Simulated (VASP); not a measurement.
Given:

```yaml
crystal:
  lattice:
    - [0.00000, 2.76587, 2.76587]
    - [2.76587, 0.00000, 2.76587]
    - [2.76587, 2.76587, 0.00000]
  atoms:
    - { symbol: Na, position: [0.25000, 0.25000, 0.25000] }
    - { symbol: Na, position: [0.75000, 0.75000, 0.75000] }
    - { symbol: O, position: [0.00000, 0.00000, 0.00000] }
```

Calculation: PBEsol GGA, VASP's PBE PAW potentials (set 64) (plane waves; VASP). Numerical set-up: 650 eV cut-off, 8×8×8 Γ-centred mesh, Gaussian smearing of 0.050 eV, potentials Na_pv O.

Give the elastic stiffness tensor with the ions relaxed (GPa, in the frame of the cell).

```json
[
 {"": "xx", "xx": "108", "yy": "18.9", "zz": "18.9", "yz": "0.0", "xz": "0.0", "xy": "0.0"},
 {"": "yy", "xx": "18.9", "yy": "108", "zz": "18.9", "yz": "0.0", "xz": "0.0", "xy": "0.0"},
 {"": "zz", "xx": "18.9", "yy": "18.9", "zz": "108", "yz": "0.0", "xz": "0.0", "xy": "0.0"},
 {"": "yz", "xx": "0.0", "yy": "0.0", "zz": "0.0", "yz": "25.9", "xz": "0.0", "xy": "0.0"},
 {"": "xz", "xx": "0.0", "yy": "0.0", "zz": "0.0", "yz": "0.0", "xz": "25.9", "xy": "0.0"},
 {"": "xy", "xx": "0.0", "yy": "0.0", "zz": "0.0", "yz": "0.0", "xz": "0.0", "xy": "25.9"}
]
```

Estimate the Hill bulk modulus, Hill shear modulus, Young's modulus, Poisson's ratio.

The Hill bulk modulus comes out as 486 kbar. The Hill shear modulus is 322 kbar, the Young's modulus is 79.2 GPa and the Poisson's ratio is 0.228.

The compound is Na2O in the antifluorite structure. It was relaxed first.
